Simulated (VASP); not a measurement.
Input:

```
AgInO2
1.0
    1.64356     0.94891     6.27208
   -1.64356     0.94891     6.27208
    0.00000    -1.89782     6.27208
In Ag O
1 1 2
Direct
  0.50000   0.50000   0.50000
  0.00000   0.00000   0.00000
  0.89056   0.89056   0.89056
  0.10944   0.10944   0.10944
```

Level of theory: PBEsol GGA, VASP's PBE PAW potentials (set 64) (plane waves; VASP). Settings: 520 eV cut-off, 9×9×9 Γ-centred mesh, tetrahedra with Blöchl corrections, potentials In_d Ag O.

The cores are frozen, which limits the accuracy of field gradients.

Give the principal components of the electric field gradient (V/Å²) and the asymmetry η at each nucleus.

| atom | Vxx | Vyy | Vzz | η |
|---|---|---|---|---|
| In1 | -37.4 | -37.4 | 74.7 | 0.00 |
| Ag2 | 91.2 | 91.2 | -182.4 | 0.00 |
| O3 | -14.0 | -14.0 | 28.0 | 0.00 |
| O4 | -14.0 | -14.0 | 28.0 | 0.00 |

The structure comes from a computed database's InAgO2 entry (R-3m); how it stands against other phases isn't given here. It was relaxed first.
